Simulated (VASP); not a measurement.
Crystal: TeOs.

```
Te Os
1.0
     3.61114    0.00000    0.00000
     0.00000    3.61114    0.00000
     0.00000    0.00000    3.76974
Te Os
1 1
Direct
  0.50000 0.50000 0.50000
  0.00000 0.00000 0.00000
```

The cell was built by a generator and needn't be a form met in nature.

The cell isn't the ideal one: species swapped into the VRu type (P4/mmm, No. 123).

- Program: VASP 6.6.1
- Task: relaxation of cell and atoms
- Functional: PBE
- Potentials or basis: VASP PAW PBE potentials, release 64 (Te, Os)
- Cutoff: 600 eV
- k mesh: 6 × 6 × 4
- Occupations: gaussian, width 0.1 eV
- Spin: no spin polarisation

At the start: pressure -23.5 GPa; volume 24.58 Å³/atom.

Problem. How do energy, volume and symmetry change on relaxing?

Solution. Over 5 steps the energy falls by 594.4 meV/atom and the volume is 18.48 Å³/atom (-24.8 %); space group P4/mmm (No. 123, to 0.05 Å).

The path:
| step | energy change (eV) | largest force (eV/Å) | pressure (GPa) | volume (Å³) |
| --- | --- | --- | --- | --- |
| 1 | 0.0000 | 0.0000 | -23.53 | 49.16 |
| 2 | 1.0531 | 0.0000 | 103.57 | 27.69 |
| 3 | -1.1806 | 0.0000 | -3.33 | 37.71 |
| 4 | -1.1874 | 0.0000 | -1.35 | 37.25 |
| 5 | -1.1888 | 0.0000 | -0.08 | 36.95 |

Final structure:
```yaml
crystal:
  lattice:
    - [3.29247, 0.00000, 0.00000]
    - [0.00000, 3.29247, 0.00000]
    - [0.00000, 0.00000, 3.40861]
  atoms:
    - { symbol: Te, position: [0.50000, 0.50000, 0.50000] }
    - { symbol: Os, position: [0.00000, 0.00000, 0.00000] }
```

Caveat: the k mesh is coarse (spacing up to 0.42 Å⁻¹), so the values aren't converged; the volume moved by over 15 % at a fixed basis, so the end points are rough.

Timing: the PBE cell relaxation behind this (2 atoms in its input) took 40 s (wall time) on one MPI rank of AMD EPYC 9R45 (Zen 5). Command: `mpirun -np 1 vasp_std > vasp.out`. The host was shared with other jobs, which can slow a run.
